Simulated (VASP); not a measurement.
```
CELL_PARAMETERS angstrom
      3.99000     0.00000     0.00000
      0.00000     3.99000     0.00000
      0.00000     0.00000     3.99000
ATOMIC_POSITIONS crystal
  Tl 0.00000 0.00000 0.00000
  Br 0.50000 0.50000 0.50000
```
Cell charge +0.5.

The numbers are results of PBE GGA, VASP's PBE PAW potentials (set 64) (plane waves; VASP 6.6.1), not measurements. Run with NELECT = 19.5, 400 eV cut-off, 6×6×6 Γ-centred mesh, Gaussian smearing of 0.050 eV, potentials Tl_d Br.

The cell is charged, with a uniform compensating background.

Question: Give the stress tensor in GPa (positive for a compressed cell).

Answer: 
```
-11.25    0.00    0.00
  0.00  -11.25    0.00
  0.00    0.00  -11.25
```
The pressure is its mean diagonal, -11.25 GPa.

The compound is TlBr in the CsCl type structure. The cell was not relaxed at this level. The run is one of a series of settings (NELECT = 19.5 against the base run), some of them coarse on purpose.
